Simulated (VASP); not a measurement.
These are PBEsol GGA, VASP's PBE PAW potentials (set 64) (plane waves; VASP) values and carry that method's errors.

VASP ran on this input.

**KPOINTS**
```
Automatic
0
Gamma
15 15 15
0 0 0
```

INCAR:
```
SYSTEM=TiN
PREC=Accurate; ENCUT=520; LREAL=F
LASPH=T
EDIFF=1E-7; NELM=100; ALGO=Normal
LMAXMIX=4
ISMEAR=1; SIGMA=0.1
GGA=PS
ISIF=2
LWAVE=F; LCHARG=F
```

POSCAR:
```
TiN
1
    0.0000000000     2.0602338670     2.0602338670
    2.0602338670     0.0000000000     2.0602338670
    2.0602338670     2.0602338670     0.0000000000
Ti N
1 1
Direct
  0.0000000000   0.0000000000   0.0000000000
  0.5000000000   0.5000000000   0.5000000000
```

POTCAR, in this order: Ti_sv N (PBE.64 set). Program: vasp_std.

The run wrote:

### OSZICAR
```
       N       E                     dE             d eps       ncg     rms          rms(c)
DAV:   1     0.144320007593E+03    0.14432E+03   -0.89449E+03  2880   0.171E+03
DAV:   2    -0.128064646675E+02   -0.15713E+03   -0.15041E+03  3020   0.425E+02
DAV:   3    -0.249249463319E+02   -0.12118E+02   -0.11837E+02  3532   0.117E+02
DAV:   4    -0.255573196019E+02   -0.63237E+00   -0.62330E+00  3940   0.252E+01
DAV:   5    -0.255763720504E+02   -0.19052E-01   -0.19051E-01  3712   0.378E+00    0.211E+01
DAV:   6    -0.209165537603E+02    0.46598E+01   -0.27726E+01  3436   0.733E+01    0.712E+00
DAV:   7    -0.207303310931E+02    0.18622E+00   -0.25121E+00  3228   0.215E+01    0.583E+00
DAV:   8    -0.207698333846E+02   -0.39502E-01   -0.76588E-01  3016   0.127E+01    0.406E+00
DAV:   9    -0.207138699489E+02    0.55963E-01   -0.14585E-01  3032   0.633E+00    0.104E+00
DAV:  10    -0.207125962549E+02    0.12737E-02   -0.63788E-02  3124   0.400E+00    0.671E-01
DAV:  11    -0.207103658302E+02    0.22304E-02   -0.10281E-02  3024   0.168E+00    0.734E-02
DAV:  12    -0.207103475885E+02    0.18242E-04   -0.51092E-04  4492   0.326E-01    0.308E-02
DAV:  13    -0.207103499880E+02   -0.23995E-05   -0.57873E-05  3332   0.107E-01    0.498E-03
DAV:  14    -0.207103500512E+02   -0.63237E-07   -0.17252E-06  3420   0.159E-02    0.177E-03
DAV:  15    -0.207103500734E+02   -0.22203E-07   -0.10116E-07  1912   0.519E-03
   1 F= -.20710350E+02 E0= -.20710411E+02  d E =0.182764E-03
```

OUTCAR:
```
------------------------ aborting loop because EDIFF is reached ----------------------------------------
  FORCE on cell =-STRESS in cart. coord.  units (eV):
  Direction    XX          YY          ZZ          XY          YZ          ZX
  --------------------------------------------------------------------------------------
  Total        2.2952256      2.2952256      2.2952256     -0.0000000      0.0000000     -0.0000000
  in kB      210.2598708    210.2598708    210.2598708     -0.0000000      0.0000000     -0.0000000
  external PRESSURE =     210.2598708 kB  Pullay stress =       0.0000000 kB
  volume of cell :       17.49
      direct lattice vectors                 reciprocal lattice vectors
     0.000000000  2.060233867  2.060233867    -0.242690894  0.242690894  0.242690894
     2.060233867  0.000000000  2.060233867     0.242690894 -0.242690894  0.242690894
     2.060233867  2.060233867  0.000000000     0.242690894  0.242690894 -0.242690894
 POSITION                                       TOTAL-FORCE (eV/Angst)
 -----------------------------------------------------------------------------------
      0.00000      0.00000      0.00000         0.000000     -0.000000      0.000000
      2.06023      2.06023      2.06023        -0.000000      0.000000     -0.000000
 -----------------------------------------------------------------------------------
    total drift:                                0.000000     -0.000000     -0.000000
  FREE ENERGIE OF THE ION-ELECTRON SYSTEM (eV)
  ---------------------------------------------------
  free  energy   TOTEN  =       -20.7103500734 eV

  energy  without entropy=      -20.7105328376  energy(sigma->0) =      -20.71041099
```
(Selected blocks of OUTCAR.)

The compound is TiN in the rock salt structure. This cell is one point of a volume scan, at 0.94 of the reference volume. The electron count is odd and the run is not spin-polarised, which forces a metal.
